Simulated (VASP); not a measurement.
Consider the following.

```
CELL_PARAMETERS angstrom
      4.70294     0.00000     0.00000
      0.00000     4.70294     0.00000
      0.00000     0.00000     3.13289
ATOMIC_POSITIONS crystal
  Zn 0.50028 0.52168 0.47096
  Zn 0.00677 0.00971 0.98527
  F  0.68369 0.68277 0.98294
  F  0.30531 0.29227 0.02354
  F  0.80566 0.17911 0.49619
  F  0.19829 0.81446 0.54110
```

Level of theory: PBE GGA, VASP's PBE PAW potentials (set 64) (plane waves; VASP). Run with 400 eV cut-off, 4×4×6 Γ-centred mesh, Fermi-Dirac smearing of 0.020 eV, potentials Zn F.

What does the run give for the energy per atom (σ→0), largest force?

- energy per atom (σ→0): -3.819 eV/atom
- largest force: 1.368 eV/Å

The absolute energy has meaning only against runs of the same code, potentials and settings.

The structure comes from a computed database's ZnF2 entry; how it stands against other phases isn't given here. The cell was not relaxed at this level, atoms are displaced from their ideal sites.
